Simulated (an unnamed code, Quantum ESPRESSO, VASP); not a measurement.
Code comparison for HfBRh3 (Pm-3m, 5 atoms in the cell)

Self-consistent single point, at a second geometry (lattice scaled by 0.98). First geometry:

```
HfBRh3
1.0
    4.09526     0.00000     0.00000
    0.00000     4.09526     0.00000
    0.00000     0.00000     4.09526
Hf B Rh
1 1 3
Cartesian
  0.00000   0.00000   0.00000
  2.04763   2.04763   2.04763
  0.00000   2.04763   2.04763
  2.04763   0.00000   2.04763
  2.04763   2.04763   0.00000
```

Shared settings, as the unnamed code writes them: kpoints.mp_grid.grid = 6 6 6; scf.occupations.method = gaussian; scf.occupations.width = 0.05 eV. Potentials and cutoffs stand in the table.

| code | model | ΔF from the first geometry (meV/atom) | pressure (GPa) | cutoff |
|---|---|---|---|---|
| unnamed code | PBEsol, PAW files made with PBE | 24.0 | 13.20 | 420 eV |
| VASP | PBEsol, VASP's PBE PAW potentials (set 64) | 21.4 | 11.92 | 400 eV |
| Quantum ESPRESSO | PBEsol, GBRV 1.5 ultrasoft (PBESOL) pseudopotentials | 23.5 | 11.66 | 40 Ry |

For VASP (by 0.7 GPa) and Quantum ESPRESSO (by 1.4 GPa) the energy change implies a higher mean pressure, against the two pressures, than for the other programs: a sign of finite-basis (Pulay) stress.

On the unnamed code's run: spin-orbit coupling is off. Spin polarisation is off.

The spread over the programs that give each value: ΔF from the first geometry within 2.6 meV/atom; pressure within 1.54 GPa.

The unnamed code's pressure is given at a fixed set of plane waves, as the other plane-wave codes print theirs; with its correction for the finite basis it is 13.33 GPa. In the pressure, the unnamed code (by 1.29) lies more than 1 GPa from the median of the plane-wave programs.

VASP's run is marked for a possible Pulay error in its stress at this cutoff; no cutoff test was made.

The starting cell comes from a database of computed structures (which also holds hypothetical and non-ambient phases and stackings), without a prior relaxation at this level. For this run, on top of that: lattice scaled by 0.98.

Left out of this page: ABINIT, GPAW, CP2K, Elk, FLEUR and SIESTA (not drawn, or without a comparable value).

Keys are those of the unnamed code.
